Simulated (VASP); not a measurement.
Consider the following.

```yaml
crystal:
  lattice:
    - [2.48615, 0.00000, 0.00000]
    - [0.00000, 2.48615, 0.00000]
    - [0.00000, 0.00000, 25.53057]
  atoms:
    - { symbol: Ni, position: [0.00000, 0.50000, 0.32900], spin: 0.8 }
    - { symbol: Ni, position: [0.50000, 0.00000, 0.39555], spin: 0.8 }
    - { symbol: Ni, position: [0.00000, 0.50000, 0.46540], spin: 0.8 }
    - { symbol: Ni, position: [0.50000, 0.00000, 0.53460], spin: 0.8 }
    - { symbol: Ni, position: [0.00000, 0.50000, 0.60445], spin: 0.8 }
    - { symbol: Ni, position: [0.50000, 0.00000, 0.67100], spin: 0.8 }
```

Computed with PBE GGA, VASP's PBE PAW potentials (set 64) (plane waves; VASP 6.6.1). Settings: PREC = Normal, 400 eV cut-off, 11×11×1 Γ-centred mesh, first-order Methfessel-Paxton smearing of 0.10 eV, potentials Ni.

Problem. Predict the cell moment, energy per atom (σ→0), band gap (on the k-mesh) with the smallest direct gap where there is one.

Solution. 
- band gap (on the k-mesh): none (metal, semimetal or under 0.01 eV)
- cell moment: 3.92 μB
- energy per atom (σ→0): -5.189 eV/atom

Problem. Give the moment on each site (PAW-sphere projection).

Solution. 
| site | moment (μB) |
|---|---|
| Ni1 | 0.72 |
| Ni2 | 0.65 |
| Ni3 | 0.63 |
| Ni4 | 0.63 |
| Ni5 | 0.65 |
| Ni6 | 0.72 |

The cell is a thin slab with vacuum, built from Ni (fcc): (100) face.
